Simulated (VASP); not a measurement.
Crystal: TaAlO3.

```
CELL_PARAMETERS angstrom
2.57927 1.48914 4.18494
-2.57927 1.48914 4.18494
0.00000 -2.97828 4.18494
ATOMIC_POSITIONS crystal
Ta 0.75000 0.75000 0.75000
Ta 0.25000 0.25000 0.25000
Al 0.00000 0.00000 0.00000
Al 0.50000 0.50000 0.50000
O 0.25000 0.78852 0.71148
O 0.71148 0.25000 0.78852
O 0.21148 0.28852 0.75000
O 0.28852 0.75000 0.21148
O 0.75000 0.21148 0.28852
O 0.78852 0.71148 0.25000
```

The cell was built by a generator and needn't be a form met in nature.

```yaml
Program: VASP 6.6.1
Task: relaxation of cell and atoms
Functional: PBE
Potentials_or_basis: VASP PAW PBE potentials, release 64 (Ta_pv, Al, O)
Cutoff: 520 eV
k_mesh: 3 × 3 × 3
Occupations: gaussian, width 0.15 eV
Spin: no spin polarisation
```

At the start: pressure 1.3 GPa; volume 9.64 Å³/atom.

Problem. How do energy, volume and symmetry change on relaxing?

Solution. Over 14 steps the energy falls by 189.1 meV/atom and the volume is 10.15 Å³/atom (+5.2 %); space group R-3c (No. 167, to 0.05 Å).

Step by step:
```
step  energy change (eV)  largest force (eV/Å)  pressure (GPa)  volume (Å³)
   1              0.0000                0.9067            1.31        96.44
   2             -0.2877                1.0200           -1.11        97.54
   3             -0.6366                1.1600           -3.20        98.91
   4             -1.3326                1.0963           -5.81       101.63
   5             -1.3186                1.1231            2.68       107.04
   6             -1.6609                0.5644           -5.32       103.76
   7             -1.6895                0.2176           -4.06       104.62
   8             -1.4470                1.3724           13.32        99.61
   9             -1.7415                0.1791            0.47       103.07
  10             -1.8697                0.0316           -1.07       102.60
  11             -1.8852                0.0353           -1.45       102.38
  12             -1.8869                0.0666           -1.55       102.28
  13             -1.8726                0.1124            3.65        99.87
  14             -1.8909                0.0071            0.04       101.50
```

Final structure:
```yaml
crystal:
  lattice:
    - [2.62123, 1.51337, 4.26467]
    - [-2.62123, 1.51337, 4.26467]
    - [0.00000, -3.02674, 4.26467]
  atoms:
    - { symbol: Ta, position: [0.75000, 0.75000, 0.75000] }
    - { symbol: Ta, position: [0.25000, 0.25000, 0.25000] }
    - { symbol: Al, position: [0.00000, 0.00000, 0.00000] }
    - { symbol: Al, position: [0.50000, 0.50000, 0.50000] }
    - { symbol: O, position: [0.25000, 0.85809, 0.64191] }
    - { symbol: O, position: [0.64191, 0.25000, 0.85809] }
    - { symbol: O, position: [0.14191, 0.35809, 0.75000] }
    - { symbol: O, position: [0.35809, 0.75000, 0.14191] }
    - { symbol: O, position: [0.75000, 0.14191, 0.35809] }
    - { symbol: O, position: [0.85809, 0.64191, 0.25000] }
```

Caveat: the k mesh is coarse (spacing up to 0.50 Å⁻¹), so the values aren't converged.

Timing: the PBE cell relaxation behind this (10 atoms in its input) needed 1.8 min (wall time) on one MPI rank of AMD EPYC 9R45 (Zen 5). Command: `mpirun -np 1 vasp_std > vasp.out`. The host was shared with other jobs.
